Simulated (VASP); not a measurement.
# CaBeF3 (Pm-3m) in VASP: single point with PBE

Aim: the single point of CaBeF3 with PBE.

All numbers are computed with VASP 6.6.1; they aren't measurements. Logs are shortened: lines on timing, memory, paths and dates and some standing lists are left out, and cuts for length are marked.

### Step 1. Starting point

The structure is cubic, space group Pm-3m (No. 221). Conventional cell: a = 3.848 Å, b = 3.848 Å, c = 3.848 Å, α = 90.00°, β = 90.00°, γ = 90.00°. F (site symmetry 4/mmm) has 2 Ca at 1.92 Å as nearest neighbours. Around Be (site symmetry m-3m) lie 12 F at 2.72 Å. Ca (site symmetry m-3m) is surrounded by 6 F at 1.92 Å.

The cell was built by a generator and needn't be a form met in nature.

### Step 2. Single point, PBE

Input file INCAR:

```
SYSTEM = CaBeF3
PREC     = Accurate       ! precision mode
ENCUT    = 520            ! plane-wave cutoff, eV
EDIFF    = 1E-6           ! SCF threshold, eV
ISMEAR   = -1             ! smearing method
SIGMA    = 0.117          ! smearing width, eV
LREAL    = .False.        ! projectors in reciprocal space
LASPH    = .True.         ! aspherical terms in the spheres
NELM     = 100            ! most SCF steps
ALGO     = Normal         ! electronic algorithm
ISIF     = 2              ! what is computed and relaxed
LWAVE    = .False.        ! write WAVECAR
LCHARG   = .False.        ! write CHGCAR
GGA      = PE             ! functional
NBANDS   = 24             ! bands
```

Input file KPOINTS:

```
Automatic mesh
0
Gamma
  9 9 9
  0 0 0
```

Input file POSCAR:

```
CaBeF3
1.0
    3.8483500000      0.0000000000      0.0000000000
    0.0000000000      3.8483500000      0.0000000000
    0.0000000000      0.0000000000      3.8483500000
F Be Ca
3 1 1
Direct
    0.0000000000      0.5000000000      0.5000000000
    0.5000000000      0.0000000000      0.5000000000
    0.5000000000      0.5000000000      0.0000000000
    0.0000000000      0.0000000000      0.0000000000
    0.5000000000      0.5000000000      0.5000000000
```

Potentials or basis: VASP PAW PBE potentials, release 64 (F, Be, Ca_sv).

Launch:

```sh
$ cat potpaw_PBE.64/F/POTCAR potpaw_PBE.64/Be/POTCAR potpaw_PBE.64/Ca_sv/POTCAR > POTCAR
$ mpirun -np 1 vasp_std > vasp.out
```

OUTCAR:

```text
SYSTEM = CaBeF3
   PREC = Accurate
   ENCUT = 520
   EDIFF = 1E-6
   ISMEAR = -1
   LREAL = .False.
   LASPH = .True.
   NELM = 100
   ISIF = 2
   GGA = PE

 ion  position               nearest neighbor table
   1  0.000  0.500  0.500-   5 1.92   5 1.92
   2  0.500  0.000  0.500-   5 1.92   5 1.92
   3  0.500  0.500  0.000-   5 1.92   5 1.92
   4  0.000  0.000  0.000-
   5  0.500  0.500  0.500-   1 1.92   2 1.92   3 1.92   3 1.92   2 1.92   1 1.92

  LATTYP: Found a simple cubic cell.
 ALAT       =     3.8483500000

  Lattice vectors:

 A1 = (   3.8483500000,   0.0000000000,   0.0000000000)
 A2 = (   0.0000000000,   3.8483500000,   0.0000000000)
 A3 = (   0.0000000000,   0.0000000000,   3.8483500000)

Analysis of symmetry for initial positions (statically):
=====================================================================
 Subroutine PRICEL returns:
 Original cell was already a primitive cell.

 Routine SETGRP: Setting up the symmetry group for a
 simple cubic supercell.

 Subroutine GETGRP returns: Found 48 space group operations
 (whereof 48 operations were pure point group operations)
 out of a pool of 48 trial point group operations.

The static configuration has the point symmetry O_h .

Analysis of symmetry for dynamics (positions and initial velocities):
=====================================================================
 Subroutine PRICEL returns:
 Original cell was already a primitive cell.

 Routine SETGRP: Setting up the symmetry group for a
 simple cubic supercell.

 Subroutine GETGRP returns: Found 48 space group operations
 (whereof 48 operations were pure point group operations)
 out of a pool of 48 trial point group operations.

The dynamic configuration has the point symmetry O_h .

 Subroutine INISYM returns: Found 48 space group operations
 (whereof 48 operations are pure point group operations),
 and found     1 'primitive' translations

----------------------------------------------------------------------------------------

                                     Primitive cell

  volume of cell :      56.9933

  direct lattice vectors                    reciprocal lattice vectors
     3.848350000  0.000000000  0.000000000     0.259851625  0.000000000  0.000000000
     0.000000000  3.848350000  0.000000000     0.000000000  0.259851625  0.000000000
     0.000000000  0.000000000  3.848350000     0.000000000  0.000000000  0.259851625

  length of vectors
     3.848350000  3.848350000  3.848350000     0.259851625  0.259851625  0.259851625

  position of ions in fractional coordinates (direct lattice)
     0.000000000  0.500000000  0.500000000
     0.500000000  0.000000000  0.500000000
     0.500000000  0.500000000  0.000000000
     0.000000000  0.000000000  0.000000000
     0.500000000  0.500000000  0.500000000

  ion indices of the primitive-cell ions
   primitive index   ion index
                 1           1
                 2           2
                 3           3
                 4           4
                 5           5

----------------------------------------------------------------------------------------

 KPOINTS: Automatic mesh

Automatic generation of k-mesh.
 Grid dimensions read from file:
 generate k-points for:    9    9    9

 Generating k-lattice:

  Cartesian coordinates                     Fractional coordinates (reciprocal lattice)
     0.028872403  0.000000000  0.000000000     0.111111111  0.000000000  0.000000000
     0.000000000  0.028872403  0.000000000     0.000000000  0.111111111  0.000000000
     0.000000000  0.000000000  0.028872403     0.000000000  0.000000000  0.111111111

  Length of vectors
     0.028872403  0.028872403  0.028872403

  Shift w.r.t. Gamma in fractional coordinates (k-lattice)
     0.000000000  0.000000000  0.000000000

 Subroutine IBZKPT returns following result:
 ===========================================

 Found     35 irreducible k-points:

 Following reciprocal coordinates:
            Coordinates               Weight
  0.000000  0.000000  0.000000      1.000000
  0.111111  0.000000  0.000000      6.000000
  0.222222  0.000000  0.000000      6.000000
  0.333333  0.000000  0.000000      6.000000
  0.444444  0.000000  0.000000      6.000000
  0.111111  0.111111  0.000000     12.000000
[... 16 lines left out ...]
  0.333333  0.333333  0.111111     24.000000
  0.444444  0.333333  0.111111     48.000000
 [... further k-points ...]
   k-points           NKPTS =     35   k-points in BZ     NKDIM =     35   number of bands    NBANDS=     24
   number of dos      NEDOS =    301   number of ions     NIONS =      5
   total plane-waves  NPLWV =  27000
   dimension x,y,z NGX =    30 NGY =   30 NGZ =   30
   dimension x,y,z NGXF=    60 NGYF=   60 NGZF=   60
   ions per type =               3   1   1
   NGX,Y,Z   is equivalent  to a cutoff of  12.96, 12.96, 12.96 a.u.
   NGXF,Y,Z  is equivalent  to a cutoff of  25.92, 25.92, 25.92 a.u.
 SYSTEM =  CaBeF3
   PREC   = accura    normal or accurate (medium, high low for compatibility)
   ISTART =      0    job   : 0-new  1-cont  2-samecut
   ICHARG =      2    charge: 1-file 2-atom 10-const
   ISPIN  =      1    spin polarized calculation?
   LNONCOLLINEAR =      F non collinear calculations
   LSORBIT =      F    spin-orbit coupling
   LASPH  =      T    aspherical Exc in radial PAW
   ENCUT  =  520.0 eV  38.22 Ry    6.18 a.u.   7.16  7.16  7.16*2*pi/ulx,y,z
   NELM   =    100;   NELMIN=  2; NELMDL= -5     # of ELM steps
   EDIFF  = 0.1E-05   stopping-criterion for ELM
   LREAL  =      F    real-space projection
   EDIFFG = 0.1E-04   stopping-criterion for IOM
   NSW    =      0    number of steps for IOM
   IBRION =     -1    ionic relax: 0-MD 1-quasi-New 2-CG
   NFREE  =      0    steps in history (QN), initial steepest desc. (CG)
   ISIF   =      2    stress and relaxation
   ISYM   =      2    0-nonsym 1-usesym 2-fastsym
   POTIM  = 0.5000    time-step for ionic-motion
   TEBEG  =    0.0;   TEEND  =   0.0 temperature during run
   PSTRESS=    0.0 pullay stress
   NELECT =      33.0000    total number of electrons
   NUPDOWN=      -1.0000    fix difference up-down
   EMIN   =  10.00;   EMAX   =-10.00  energy-range for DOS
   EFERMI =   0.00;   METHOD = LEGACY
   ISMEAR =    -1;   SIGMA  =   0.12  broadening in eV -4-tet -1-fermi 0-gaus
   EFERMI_NEDOS =   21; number of points for ismear=-14 and -15
   IALGO  =     38    algorithm
   IMIX   =      4    mixing-type and parameters
     AMIX     =   0.40;   BMIX     =  1.00
     AMIX_MAG =   1.60;   BMIX_MAG =  1.00
  volume/ion in A,a.u.               =      11.40        76.92
  Fermi-wavevector in a.u.,A,eV,Ry     =   1.364494  2.578519 25.331918  1.861843
  Thomas-Fermi vector in A             =   2.490805
   LORBIT       =      0    0 simple, 1 ext, 2 COOP (PROOUT), +10 PAW based schemes
   GGA     = PE    functional components
   LHFCALC =     F    Hartree Fock is set to
   AEXX    =    0.0000 exact exchange contribution
   IVDW    =     0    specifies the selected vdW correction
   LEPSILON=     F    determine dielectric tensor
   LRPA    =     F    only Hartree local field effects (RPA)
 non-spin polarized calculation
  energy-cutoff  :      520.00
  volume of cell :       56.99
 maximum number of plane-waves:      1552
 NGX is ok and might be reduce to    30
   NGX = 15   NGY = 15   NGZ = 15

 number of electron      33.0000039 magnetization

 Free energy of the ion-electron system (eV)
  ---------------------------------------------------
  ext. energy  EPLUGINS =         0.00000000
  ---------------------------------------------------
  free energy    TOTEN  =       -18.20184647 eV

  energy without entropy =      -18.12513116  energy(sigma->0) =      -18.16348882

 E-fermi :   3.3948     XC(G=0): -10.0716

 val. band max:        3.3698327633   @ k =   0.3333   0.2222   0.2222
 cond. band min:       3.3950475196   @ k =   0.3333   0.3333   0.3333
 fundamental gap:      0.0252147563
 Fermi energy:         3.3947950977

 k-point     1 :       0.0000    0.0000    0.0000
  band No.  band energies     occupation
      1     -33.7357      2.00000
      2     -20.5120      2.00000
      3     -20.5120      2.00000
      4     -20.3860      2.00000
      5     -15.5112      2.00000
      6     -15.5112      2.00000
[... 16 lines left out ...]
     23      10.2338      0.00000
     24      12.1443      0.00000

 k-point     2 :       0.1111    0.0000    0.0000
  band No.  band energies     occupation
      1     -33.7281      2.00000
      2     -20.6515      2.00000
      3     -20.5106      2.00000
      4     -20.4122      2.00000
      5     -15.5064      2.00000
      6     -15.5064      2.00000
[... 16 lines left out ...]
     23      10.4879      0.00000
     24      12.3024      0.00000

 k-point     3 :       0.2222    0.0000    0.0000
  band No.  band energies     occupation
      1     -33.7088      2.00000
      2     -21.0112      2.00000
      3     -20.5069      2.00000
      4     -20.4170      2.00000
      5     -15.4942      2.00000
      6     -15.4942      2.00000
[... 16 lines left out ...]
     23      11.1098      0.00000
     24      12.7333      0.00000
[... 514 lines left out ...]
 k-point    23 :       0.3333    0.3333    0.1111
  band No.  band energies     occupation
      1     -33.6301      2.00000
      2     -21.3533      2.00000
      3     -21.3369      2.00000
      4     -20.6128      2.00000
      5     -15.1597      2.00000
      6     -13.6870      2.00000
[... 16 lines left out ...]
     23      12.6138      0.00000
     24      14.7576      0.00000

 k-point    24 :       0.4444    0.3333    0.1111
  band No.  band energies     occupation
      1     -33.6155      2.00000
      2     -21.5494      2.00000
      3     -21.3403      2.00000
      4     -20.6095      2.00000
      5     -15.1513      2.00000
      6     -13.6750      2.00000
[... 16 lines left out ...]
     23      13.0284      0.00000
     24      14.6386      0.00000

 [... further k-points ...]

------------------------ aborting loop because EDIFF is reached ----------------------------------------

  FORCE on cell =-STRESS in cart. coord.  units (eV):
  Direction    XX          YY          ZZ          XY          YZ          ZX
  --------------------------------------------------------------------------------------
  -------------------------------------------------------------------------------------
  Total       18.8951183     18.8951183     18.8951183     -0.0000000      0.0000000      0.0000000
  in kB      531.1736323    531.1736323    531.1736323     -0.0000000      0.0000000      0.0000000
  external PRESSURE =     531.1736323 kB  Pullay stress =       0.0000000 kB

 VOLUME and BASIS-vectors are now :
 -----------------------------------------------------------------------------
  energy-cutoff  :      520.00
  volume of cell :       56.99
      direct lattice vectors                 reciprocal lattice vectors
     3.848350000  0.000000000  0.000000000     0.259851625  0.000000000  0.000000000
     0.000000000  3.848350000  0.000000000     0.000000000  0.259851625  0.000000000
     0.000000000  0.000000000  3.848350000     0.000000000  0.000000000  0.259851625

 POSITION                                       TOTAL-FORCE (eV/Angst)
 -----------------------------------------------------------------------------------
      0.00000      1.92417      1.92417         0.000000      0.000000      0.000000
      1.92417      0.00000      1.92417         0.000000      0.000000      0.000000
      1.92417      1.92417      0.00000         0.000000      0.000000      0.000000
      0.00000      0.00000      0.00000         0.000000      0.000000      0.000000
      1.92417      1.92417      1.92417         0.000000      0.000000      0.000000
 -----------------------------------------------------------------------------------
    total drift:                                0.000000      0.000000     -0.000000

  FREE ENERGIE OF THE ION-ELECTRON SYSTEM (eV)
  ---------------------------------------------------
  free  energy   TOTEN  =       -18.2018464730 eV

  energy  without entropy=      -18.1251311612  energy(sigma->0) =      -18.16348882
```

Run time: 23 s. Hardware: 1 thread of AMD EPYC 9R45 (Zen 5), shared host; peak memory 0.16 GiB.

What came out:

| Property | Result |
| --- | --- |
| Free energy | -18.2018 eV |
| Pressure | 53.1 GPa |
| Band gap on the k mesh | none (metal or under the smearing width) |

Levels at points of the mesh, in eV from the Fermi level:
```tsv
k point	band 15	band 16	band 17	band 18	band 19	band 20
(0.00, 0.00, 0.00)	-3.35	-3.35	-2.24	4.66	4.66	4.66
```

Caveat: the pressure on the cell as given is tens of GPa; an odd number of electrons without spin polarisation forces a metal; a magnetic or distorted state may lie lower.
